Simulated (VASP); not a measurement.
Computed with PBEsol GGA, VASP's PBE PAW potentials (set 64) (plane waves; VASP).

VASP ran on this input.

**INCAR**
```
SYSTEM  =  FeS2
PREC  =  Accurate; ENCUT  =  400; LREAL  =  .FALSE.
LASPH  =  .TRUE.
EDIFF  =  1E-6; NELM  =  100; ALGO  =  Normal
LMAXMIX  =  4
ISMEAR  =  0; SIGMA  =  0.05
GGA  =  PS
MAGMOM  =  2*4.0 4*0.0
ISPIN  =  2
IBRION  =  2; NSW  =  60; ISIF  =  3
EDIFFG  =  -0.02
LWAVE  =  .FALSE.; LCHARG  =  .FALSE.; LORBIT  =  10
```

**POSCAR**
```
FeS2
1
    3.3423279164     0.0000000000     0.0000000000
    0.0000000000     4.3752088146     0.0000000000
    0.0000000000    -0.0000000000     5.3412396625
Fe S
2 4
Direct
  0.0000000000   1.0000000000   0.0000000000
  0.5000000000   0.5000000000   0.5000000000
  0.0000000000   0.2062574135   0.3746684256
  0.5000000000   0.7062574135   0.1253315744
  0.5000000000   0.2937425865   0.8746684256
  0.0000000000   0.7937425865   0.6253315744
```

File KPOINTS:
```
Automatic mesh
0
Gamma
6 5 4
0 0 0
```

POTCAR, in this order: Fe S (PBE.64 set). Program: vasp_std.

Question: What will the output report for the number of irreducible k-points (NKPTS), number of bands (NBANDS), largest plane-wave count, number of space-group operations, FFT grid (NGX, NGY, NGZ)?

Answer: 
The number of irreducible k-points (NKPTS) comes out as 36 and the number of bands (NBANDS) comes out as 28. The largest plane-wave count is 1436 and the number of space-group operations is 8. The FFT grid (NGX, NGY, NGZ) is 24 × 30 × 36.

The compound is FeS2 in the marcasite structure. This run relaxes it. Symmetry was kept, so distortions that lower it aren't found. The start is the result of an earlier pass.
